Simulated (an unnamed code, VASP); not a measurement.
## TeRu, level by level in two programs

```
Ru Te
1.0
     3.79508    0.00000    0.00000
    -1.89754    3.28664    0.00000
     0.00000    0.00000    3.70381
Ru Te
1 1
Direct
  0.00000 0.00000 0.00000
  0.66667 0.33333 0.50000
```

The cell comes from a database or a generator and needn't be the stable form of this composition.

Single points on this cell with VASP 6.6.1 and the unnamed code. Each row is one pair of runs. Alike in all rows: k mesh: 6 × 6 × 5; smearing: gaussian, width 0.05 eV; the unnamed code's potentials, cutoff: unnamed-code PAW, 420 eV.

| level | spin | VASP's potentials, cutoff | gap on the k mesh at the Fermi level (eV), VASP | gap on the k mesh at the Fermi level (eV), the unnamed code | pressure (GPa), VASP | pressure (GPa), the unnamed code | largest component of the traceless stress (GPa), VASP | largest component of the traceless stress (GPa), the unnamed code |
| --- | --- | --- | --- | --- | --- | --- | --- | --- |
| PBEsol+U (Ru d U = 4 eV) | collinear, ferromagnetic start | VASP PAW PBE potentials, release 64 (Ru_pv, Te), 520 eV | none | none | -9.5 | -10.7 | 2.91 | 3.34 |
| PBEsol+U (Ru d U = 2 eV) | collinear, zero start | VASP PAW PBE potentials, release 64 (Ru_pv, Te), 520 eV | none | none | -18.2 | -18.7 | 4.77 | 4.82 |
| LDA+U (Ru d U = 8 eV) | collinear, ferromagnetic start | VASP PAW LDA potentials, release 64 (Ru_pv, Te), 520 eV | none | none | 4.3 | 12.7 | 0.63 | 2.87 |
| LDA+U (Ru d U = 2 eV) | off | VASP PAW LDA potentials, release 64 (Ru_pv, Te), 520 eV | none | none | -20.2 | -20.7 | 5.21 | 5.29 |

Pressure (GPa): the two programs differ by at most 8.44; largest component of the traceless stress (GPa): the two programs differ by at most 2.238.

A gap of «none» marks a metal or a gap that the smearing closes.

In some rows the two programs ended in different magnetic states.

Caveats: the U is typed as a test and isn't derived for this compound (some rows); the total moment is fixed, so each spin has its own Fermi level (some rows); U without spin polarisation on a metal has little footing (some rows); the PAW data sets were made with another functional, which shifts forces and pressure a little (VASP); the moment is held away from its start (VASP); the magnetic or orbital state may not be the lowest (unnamed code); the PAW data sets come from PBE, with cores solved anew for the run's functional, which leaves a small shift of forces and pressure (unnamed code).

Wall times: PBEsol+U single point in the unnamed code (2 runs), 13 to 59 s each on 2 threads; LDA+U single point in the unnamed code (2 runs), 2 to 71 s each on 2 threads. They ran on various AMD EPYC and Intel Xeon processors. The times give a sense of scale, and aren't a controlled comparison. The hosts were shared with other jobs. The unnamed code was a development build.
